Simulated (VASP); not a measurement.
# CuF2 (P4_2/mnm) in VASP: further runs

One crystal, CuF2, is run at these levels: r2SCAN; tasks: single point.

All numbers are computed with VASP 6.6.1; they aren't measurements. Logs are shortened: lines on timing, memory, paths and dates and some standing lists are left out, and cuts for length are marked.

## (1) The crystal as given

Symmetry: P4_2/mnm, No. 136, tetragonal system. Conventional cell: a = 4.926 Å, b = 4.926 Å, c = 3.364 Å, α = 90.00°, β = 90.00°, γ = 90.00°. Cu (site symmetry mmm) is surrounded by 6 F at 2.10 to 2.18 Å. F (site symmetry m2m) is surrounded by 3 Cu at 2.10 to 2.18 Å.

The cell was built by a generator and needn't be a form met in nature.

## (2) Single point, r2SCAN

File POSCAR:

```
CuF2
1.0
    4.9262653100      0.0000000000      0.0000000000
    0.0000000000      4.9262653100      0.0000000000
    0.0000000000      0.0000000000      3.3637663000
Cu F
2 4
Direct
    0.0000000000      0.0000000000      0.0000000000
    0.5000000000      0.5000000000      0.5000000000
    0.3020000000      0.3020000000      0.0000000000
    0.1980000000      0.8020000000      0.5000000000
    0.6980000000      0.6980000000      0.0000000000
    0.8020000000      0.1980000000      0.5000000000
```

File INCAR.step1:

```
ALGO = Normal
EDIFF = 1E-4
ENCUT = 520
GGA = PE
ISMEAR = -1
LASPH = True
LCHARG = False
LREAL = False
LWAVE = True
NBANDS = 34
NELM = 100
PREC = Accurate
SIGMA = 0.0419
```

File INCAR.step2:

```
ALGO = Normal
EDIFF = 1E-6
ENCUT = 520
ISIF = 2
ISMEAR = -1
ISTART = 1
LASPH = True
LCHARG = False
LMIXTAU = True
LREAL = False
LWAVE = False
METAGGA = R2SCAN
NBANDS = 34
NELM = 100
PREC = Accurate
SIGMA = 0.0419
```

File KPOINTS:

```
k-points
0
Gamma
  4 4 5
```

Potentials or basis: VASP PAW PBE potentials, release 64 (Cu, F).

The run is started by

```
> cat potpaw_PBE.64/Cu/POTCAR potpaw_PBE.64/F/POTCAR > POTCAR
> cp INCAR.step1 INCAR
> mpirun -np 1 vasp_std > vasp.out
> cp INCAR.step2 INCAR
> mpirun -np 1 vasp_std > vasp.out
```

OUTCAR:

```text
EDIFF = 1E-6
   ENCUT = 520
   ISIF = 2
   ISMEAR = -1
   ISTART = 1
   LASPH = True
   LREAL = False
   METAGGA = R2SCAN
   NELM = 100
   PREC = Accurate

 ion  position               nearest neighbor table
   1  0.000  0.000  0.000-   3 2.10   5 2.10   4 2.18   6 2.18   4 2.18   6 2.18
   2  0.500  0.500  0.500-   4 2.10   6 2.10   5 2.18   3 2.18   3 2.18   5 2.18
   3  0.302  0.302  0.000-   1 2.10   2 2.18   2 2.18
   4  0.198  0.802  0.500-   2 2.10   1 2.18   1 2.18
   5  0.698  0.698  0.000-   1 2.10   2 2.18   2 2.18
   6  0.802  0.198  0.500-   2 2.10   1 2.18   1 2.18

  LATTYP: Found a simple tetragonal cell.
 ALAT       =     4.9262653100
 C/A-ratio  =     0.6828228056

  Lattice vectors:

 A1 = (   4.9262653100,   0.0000000000,   0.0000000000)
 A2 = (   0.0000000000,   4.9262653100,   0.0000000000)
 A3 = (   0.0000000000,   0.0000000000,   3.3637663000)

Analysis of symmetry for initial positions (statically):
=====================================================================
 Subroutine PRICEL returns:
 Original cell was already a primitive cell.

 Routine SETGRP: Setting up the symmetry group for a
 simple tetragonal supercell.

 Subroutine GETGRP returns: Found 16 space group operations
 (whereof  8 operations were pure point group operations)
 out of a pool of 16 trial point group operations.

The static configuration has the point symmetry D_2h.
 The point group associated with its full space group is D_4h.

Analysis of symmetry for dynamics (positions and initial velocities):
=====================================================================
 Subroutine PRICEL returns:
 Original cell was already a primitive cell.

 Routine SETGRP: Setting up the symmetry group for a
 simple tetragonal supercell.

 Subroutine GETGRP returns: Found 16 space group operations
 (whereof  8 operations were pure point group operations)
 out of a pool of 16 trial point group operations.

The dynamic configuration has the point symmetry D_2h.
 The point group associated with its full space group is D_4h.

 Subroutine INISYM returns: Found 16 space group operations
 (whereof  8 operations are pure point group operations),
 and found     1 'primitive' translations

----------------------------------------------------------------------------------------

                                     Primitive cell

  volume of cell :      81.6322

  direct lattice vectors                    reciprocal lattice vectors
     4.926265310  0.000000000  0.000000000     0.202993533  0.000000000  0.000000000
     0.000000000  4.926265310  0.000000000     0.000000000  0.202993533  0.000000000
     0.000000000  0.000000000  3.363766300     0.000000000  0.000000000  0.297285813

  length of vectors
     4.926265310  4.926265310  3.363766300     0.202993533  0.202993533  0.297285813

  position of ions in fractional coordinates (direct lattice)
     0.000000000  0.000000000  0.000000000
     0.500000000  0.500000000  0.500000000
     0.302000000  0.302000000  0.000000000
     0.198000000  0.802000000  0.500000000
     0.698000000  0.698000000  0.000000000
     0.802000000  0.198000000  0.500000000

  ion indices of the primitive-cell ions
   primitive index   ion index
                 1           1
                 2           2
                 3           3
                 4           4
                 5           5
                 6           6

----------------------------------------------------------------------------------------

 KPOINTS: k-points

Automatic generation of k-mesh.
 Grid dimensions read from file:
 generate k-points for:    4    4    5

 Generating k-lattice:

  Cartesian coordinates                     Fractional coordinates (reciprocal lattice)
     0.050748383  0.000000000  0.000000000     0.250000000  0.000000000  0.000000000
     0.000000000  0.050748383  0.000000000     0.000000000  0.250000000  0.000000000
     0.000000000  0.000000000  0.059457163     0.000000000  0.000000000  0.200000000

  Length of vectors
     0.050748383  0.050748383  0.059457163

  Shift w.r.t. Gamma in fractional coordinates (k-lattice)
     0.000000000  0.000000000  0.000000000

 Subroutine IBZKPT returns following result:
 ===========================================

 Found     18 irreducible k-points:

 Following reciprocal coordinates:
            Coordinates               Weight
  0.000000  0.000000  0.000000      1.000000
  0.250000  0.000000  0.000000      4.000000
  0.500000  0.000000  0.000000      2.000000
  0.250000  0.250000  0.000000      4.000000
  0.500000  0.250000  0.000000      4.000000
  0.500000  0.500000  0.000000      1.000000
[... 10 lines left out ...]
  0.500000  0.250000  0.400000      8.000000
  0.500000  0.500000  0.400000      2.000000
   k-points           NKPTS =     18   k-points in BZ     NKDIM =     18   number of bands    NBANDS=     34
   number of dos      NEDOS =    301   number of ions     NIONS =      6
   total plane-waves  NPLWV =  44800
   dimension x,y,z NGX =    40 NGY =   40 NGZ =   28
   dimension x,y,z NGXF=    80 NGYF=   80 NGZF=   56
   ions per type =               2   4
   NGX,Y,Z   is equivalent  to a cutoff of  13.50, 13.50, 13.84 a.u.
   NGXF,Y,Z  is equivalent  to a cutoff of  27.00, 27.00, 27.68 a.u.
 SYSTEM =  unknown system
   PREC   = accura    normal or accurate (medium, high low for compatibility)
   ISTART =      1    job   : 0-new  1-cont  2-samecut
   ICHARG =      0    charge: 1-file 2-atom 10-const
   ISPIN  =      1    spin polarized calculation?
   LNONCOLLINEAR =      F non collinear calculations
   LSORBIT =      F    spin-orbit coupling
   LASPH  =      T    aspherical Exc in radial PAW
   ENCUT  =  520.0 eV  38.22 Ry    6.18 a.u.   9.16  9.16  6.25*2*pi/ulx,y,z
   NELM   =    100;   NELMIN=  2; NELMDL=  0     # of ELM steps
   EDIFF  = 0.1E-05   stopping-criterion for ELM
   LREAL  =      F    real-space projection
   EDIFFG = 0.1E-04   stopping-criterion for IOM
   NSW    =      0    number of steps for IOM
   IBRION =     -1    ionic relax: 0-MD 1-quasi-New 2-CG
   NFREE  =      0    steps in history (QN), initial steepest desc. (CG)
   ISIF   =      2    stress and relaxation
   ISYM   =      2    0-nonsym 1-usesym 2-fastsym
   POTIM  = 0.5000    time-step for ionic-motion
   TEBEG  =    0.0;   TEEND  =   0.0 temperature during run
   PSTRESS=    0.0 pullay stress
   NELECT =      50.0000    total number of electrons
   NUPDOWN=      -1.0000    fix difference up-down
   EMIN   =  10.00;   EMAX   =-10.00  energy-range for DOS
   EFERMI =   0.00;   METHOD = LEGACY
   ISMEAR =    -1;   SIGMA  =   0.04  broadening in eV -4-tet -1-fermi 0-gaus
   EFERMI_NEDOS =   21; number of points for ismear=-14 and -15
   IALGO  =     38    algorithm
   IMIX   =      4    mixing-type and parameters
     AMIX     =   0.40;   BMIX     =  1.00
     AMIX_MAG =   1.60;   BMIX_MAG =  1.00
  volume/ion in A,a.u.               =      13.61        91.81
  Fermi-wavevector in a.u.,A,eV,Ry     =   1.390308  2.627301 26.299468  1.932956
  Thomas-Fermi vector in A             =   2.514256
   LORBIT       =      0    0 simple, 1 ext, 2 COOP (PROOUT), +10 PAW based schemes
   METAGGA = R2SCAN    functional components
   LHFCALC =     F    Hartree Fock is set to
   AEXX    =    0.0000 exact exchange contribution
   IVDW    =     0    specifies the selected vdW correction
   LEPSILON=     F    determine dielectric tensor
   LRPA    =     F    only Hartree local field effects (RPA)
 non-spin polarized calculation
  energy-cutoff  :      520.00
  volume of cell :       81.63
 maximum number of plane-waves:      2214
 NGX is ok and might be reduce to    40
   NGX = 19   NGY = 19   NGZ = 13

 number of electron      49.9999979 magnetization

 Free energy of the ion-electron system (eV)
  ---------------------------------------------------
  ext. energy  EPLUGINS =         0.00000000
  ---------------------------------------------------
  free energy    TOTEN  =       -43.23359818 eV

  energy without entropy =      -43.17987115  energy(sigma->0) =      -43.20673467

 E-fermi :  -0.6852     XC(G=0):  -9.9912

 val. band max:       -0.6984788697   @ k =   0.2500   0.0000   0.0000
 cond. band min:      -0.6720628388   @ k =   0.5000   0.5000   0.0000
 fundamental gap:      0.0264160309
 Fermi energy:        -0.6851984856

 k-point     1 :       0.0000    0.0000    0.0000
  band No.  band energies     occupation
      1     -23.9174      2.00000
      2     -23.4606      2.00000
      3     -23.4606      2.00000
      4     -23.4294      2.00000
      5      -6.4363      2.00000
      6      -5.4187      2.00000
[... 26 lines left out ...]
     33      13.6017      0.00000
     34      13.9736      0.00000

 k-point     2 :       0.2500    0.0000    0.0000
  band No.  band energies     occupation
      1     -23.8604      2.00000
      2     -23.5555      2.00000
      3     -23.4489      2.00000
      4     -23.4085      2.00000
      5      -6.2047      2.00000
      6      -5.4032      2.00000
[... 26 lines left out ...]
     33      12.9878      0.00000
     34      14.6224      0.00000

 k-point     3 :       0.5000    0.0000    0.0000
  band No.  band energies     occupation
      1     -23.7160      2.00000
      2     -23.7160      2.00000
      3     -23.4227      2.00000
      4     -23.4227      2.00000
      5      -5.6727      2.00000
      6      -5.6727      2.00000
[... 26 lines left out ...]
     33      14.6478      0.00000
     34      14.6478      0.00000
[... 482 lines left out ...]
 k-point    17 :       0.5000    0.2500    0.4000
  band No.  band energies     occupation
      1     -23.5866      2.00000
      2     -23.5866      2.00000
      3     -23.4592      2.00000
      4     -23.4592      2.00000
      5      -5.7534      2.00000
      6      -5.7534      2.00000
[... 26 lines left out ...]
     33      12.6492      0.00000
     34      12.6492      0.00000

 k-point    18 :       0.5000    0.5000    0.4000
  band No.  band energies     occupation
      1     -23.5839      2.00000
      2     -23.5839      2.00000
      3     -23.4606      2.00000
      4     -23.4606      2.00000
      5      -5.9266      2.00000
      6      -5.9266      2.00000
[... 26 lines left out ...]
     33      11.6838      0.00000
     34      11.6838      0.00000

------------------------ aborting loop because EDIFF is reached ----------------------------------------

  FORCE on cell =-STRESS in cart. coord.  units (eV):
  Direction    XX          YY          ZZ          XY          YZ          ZX
  --------------------------------------------------------------------------------------
  -------------------------------------------------------------------------------------
  Total       -7.7892952     -7.7892952     -9.0785118      0.0000000      0.0000000      0.0000000
  in kB     -152.8788244   -152.8788244   -178.1820016      0.0000000      0.0000000      0.0000000
  external PRESSURE =    -161.3132168 kB  Pullay stress =       0.0000000 kB

 VOLUME and BASIS-vectors are now :
 -----------------------------------------------------------------------------
  energy-cutoff  :      520.00
  volume of cell :       81.63
      direct lattice vectors                 reciprocal lattice vectors
     4.926265310  0.000000000  0.000000000     0.202993533  0.000000000  0.000000000
     0.000000000  4.926265310  0.000000000     0.000000000  0.202993533  0.000000000
     0.000000000  0.000000000  3.363766300     0.000000000  0.000000000  0.297285813

 POSITION                                       TOTAL-FORCE (eV/Angst)
 -----------------------------------------------------------------------------------
      0.00000      0.00000      0.00000         0.000000      0.000000      0.000000
      2.46313      2.46313      1.68188         0.000000      0.000000      0.000000
      1.48773      1.48773      0.00000        -0.054725     -0.054725      0.000000
      0.97540      3.95086      1.68188         0.054725     -0.054725      0.000000
      3.43853      3.43853      0.00000         0.054725      0.054725     -0.000000
      3.95086      0.97540      1.68188        -0.054725      0.054725     -0.000000
 -----------------------------------------------------------------------------------
    total drift:                                0.000000      0.000000     -0.000000

  FREE ENERGIE OF THE ION-ELECTRON SYSTEM (eV)
  ---------------------------------------------------
  free  energy   TOTEN  =       -43.2335981838 eV

  energy  without entropy=      -43.1798711525  energy(sigma->0) =      -43.20673467
```

It took 2.4 min on 1 thread of Intel Xeon Platinum 8488C (Sapphire Rapids), shared host; peak memory 0.22 GiB.

Results:

- Free energy: -43.2336 eV
- Pressure: -16.1 GPa
- Largest force: 0.077 eV/Å
- Band gap on the k mesh: none (metal or under the smearing width)

Forces on the atoms (eV/Å):
```
Cu   0.000  0.000  0.000
Cu   0.000  0.000  0.000
F   -0.055 -0.055  0.000
F    0.055 -0.055  0.000
F    0.055  0.055  0.000
F   -0.055  0.055  0.000
```

Levels at points of the mesh, in eV from the Fermi level:
| k point | band 21 | band 22 | band 23 | band 24 | band 25 | band 26 | band 27 | band 28 | band 29 | band 30 |
| --- | --- | --- | --- | --- | --- | --- | --- | --- | --- | --- |
| (0.00, 0.00, 0.00) | -1.39 | -1.04 | -0.86 | 0.02 | 0.02 | 0.37 | 3.45 | 8.96 | 9.46 | 9.46 |
| (0.50, 0.00, 0.00) | -1.12 | -1.12 | -0.24 | -0.24 | -0.05 | -0.05 | 5.76 | 5.76 | 10.35 | 10.35 |
| (0.50, 0.50, 0.00) | -1.02 | -1.02 | -0.56 | -0.56 | 0.01 | 0.01 | 6.69 | 6.69 | 8.65 | 8.65 |

Caveat: the k mesh is coarse (spacing up to 0.37 Å⁻¹), so the values aren't converged; so large a pressure means that the cell lies far from this level's equilibrium, or that cutoff or potentials fall short; the potentials were made for another functional, which shifts forces and pressure; the run has no spin polarisation; semilocal functionals often make such compounds metallic where correlation or magnetic order opens a gap, which also shifts bond lengths.

## (3) Single point, r2SCAN

POSCAR is that of step 2.

File INCAR.step1:

```
SYSTEM = CuF2
  PREC = Accurate
  ENCUT = 520
  ISMEAR = 0
  SIGMA = 0.15
  LREAL = .False.
  LASPH = .True.
  NELM = 100
  NBANDS = 34
  GGA = PE
  ALGO = Normal
  EDIFF = 1E-4
  LWAVE = .True.
  LCHARG = .False.
```

File INCAR.step2:

```
SYSTEM = CuF2
  PREC = Accurate
  ENCUT = 520
  EDIFF = 1E-6
  ISMEAR = 0
  SIGMA = 0.15
  LREAL = .False.
  LASPH = .True.
  NELM = 100
  ALGO = Normal
  ISIF = 2
  LWAVE = .False.
  LCHARG = .False.
  METAGGA = R2SCAN
  LMIXTAU = .True.
  NBANDS = 34
  ISTART = 1
```

File KPOINTS:

```
regular mesh
0
Gamma
  4 4 5
  0 0 0
```

Potentials or basis: VASP PAW PBE potentials, release 64 (Cu, F).

The run is started by

```
> cat potpaw_PBE.64/Cu/POTCAR potpaw_PBE.64/F/POTCAR > POTCAR
> cp INCAR.step1 INCAR
> mpirun -np 1 vasp_std > vasp.out
> cp INCAR.step2 INCAR
> mpirun -np 1 vasp_std > vasp.out
```

It took 2.8 min on 1 thread of Intel Xeon Platinum 8488C (Sapphire Rapids), shared host; peak memory 0.22 GiB.

Results (log left out):

| Quantity | Value |
| --- | --- |
| Free energy | -43.2587 eV |
| Pressure | -16.1 GPa |
| Largest force | 0.051 eV/Å |
| Band gap on the k mesh | none (metal or under the smearing width) |

Forces in eV/Å, atoms in the order of the input:
```
Cu   0.000  0.000  0.000
Cu   0.000  0.000  0.000
F   -0.036 -0.036  0.000
F    0.036 -0.036  0.000
F    0.036  0.036  0.000
F   -0.036  0.036  0.000
```

Stress tensor (GPa, compression positive):
```
-15.20   0.00   0.00
  0.00 -15.20   0.00
  0.00   0.00 -17.86
```

Levels at points of the mesh, in eV from the Fermi level:
```
           k point  band 22  band 23  band 24  band 25  band 26  band 27  band 28  band 29
(0.00, 0.00, 0.00)    -1.04    -0.86     0.01     0.01     0.37     3.45     8.96     9.46
(0.50, 0.00, 0.00)    -1.12    -0.24    -0.24    -0.06    -0.06     5.77     5.77    10.35
(0.50, 0.50, 0.00)    -1.02    -0.56    -0.56     0.01     0.01     6.69     6.69     8.65
```

Caveat: the k mesh is coarse (spacing up to 0.37 Å⁻¹), so the values aren't converged; so large a pressure means that the cell lies far from this level's equilibrium, or that cutoff or potentials fall short; the potentials were made for another functional, which shifts forces and pressure; the run has no spin polarisation; semilocal functionals often make such compounds metallic where correlation or magnetic order opens a gap, which also shifts bond lengths.

## (4) Single point, r2SCAN

POSCAR is that of step 3.

File INCAR.step1:

```
SYSTEM = CuF2
  PREC = Accurate
  ENCUT = 520
  ISMEAR = -1
  SIGMA = 0.0419
  LREAL = .FALSE.
  LASPH = .TRUE.
  NELM = 100
  NBANDS = 34
  GGA = PE
  ALGO = Normal
  EDIFF = 1E-4
  LWAVE = .TRUE.
  LCHARG = .FALSE.
```

File INCAR.step2:

```
SYSTEM = CuF2
  PREC = Accurate
  ENCUT = 520
  EDIFF = 1E-6
  ISMEAR = -1
  SIGMA = 0.0419
  LREAL = .FALSE.
  LASPH = .TRUE.
  NELM = 100
  ALGO = Normal
  ISIF = 2
  LWAVE = .FALSE.
  LCHARG = .TRUE.
  METAGGA = R2SCAN
  LMIXTAU = .TRUE.
  LELF = .TRUE.
  LVHAR = .TRUE.
  NBANDS = 34
  ISTART = 1
```

File KPOINTS:

```
Automatic mesh
0
G
  4 4 5
  0 0 0
```

The run is started by

```
> cat potpaw_PBE.64/Cu/POTCAR potpaw_PBE.64/F/POTCAR > POTCAR
> cp INCAR.step1 INCAR
> mpirun -np 1 vasp_std > vasp.out
> cp INCAR.step2 INCAR
> mpirun -np 1 vasp_std > vasp.out
```

It took 2.4 min on 1 thread of Intel Xeon Platinum 8488C (Sapphire Rapids), shared host; peak memory 0.22 GiB.

The run converged. Its results:

```
Free energy            : -43.2336 eV
Pressure               : -16.1 GPa
Largest force          : 0.077 eV/Å
Band gap on the k mesh : none (metal or under the smearing width)
```

Forces in eV/Å, atoms in the order of the input:
```
Cu   0.000  0.000  0.000
Cu   0.000  0.000  0.000
F   -0.055 -0.055  0.000
F    0.055 -0.055  0.000
F    0.055  0.055  0.000
F   -0.055  0.055  0.000
```

Stress tensor (GPa, compression positive):
```
-15.29   0.00   0.00
  0.00 -15.29   0.00
  0.00   0.00 -17.82
```

Levels at points of the mesh, in eV from the Fermi level:
| k point | band 23 | band 24 | band 25 | band 26 | band 27 | band 28 |
| --- | --- | --- | --- | --- | --- | --- |
| (0.00, 0.00, 0.00) | -0.86 | 0.02 | 0.02 | 0.37 | 3.45 | 8.96 |
| (0.50, 0.00, 0.00) | -0.24 | -0.24 | -0.05 | -0.05 | 5.76 | 5.76 |
| (0.50, 0.50, 0.00) | -0.56 | -0.56 | 0.01 | 0.01 | 6.69 | 6.69 |

Caveat: the k mesh is coarse (spacing up to 0.37 Å⁻¹), so the values aren't converged; so large a pressure means that the cell lies far from this level's equilibrium, or that cutoff or potentials fall short; the potentials were made for another functional, which shifts forces and pressure; the run has no spin polarisation; semilocal functionals often make such compounds metallic where correlation or magnetic order opens a gap, which also shifts bond lengths.
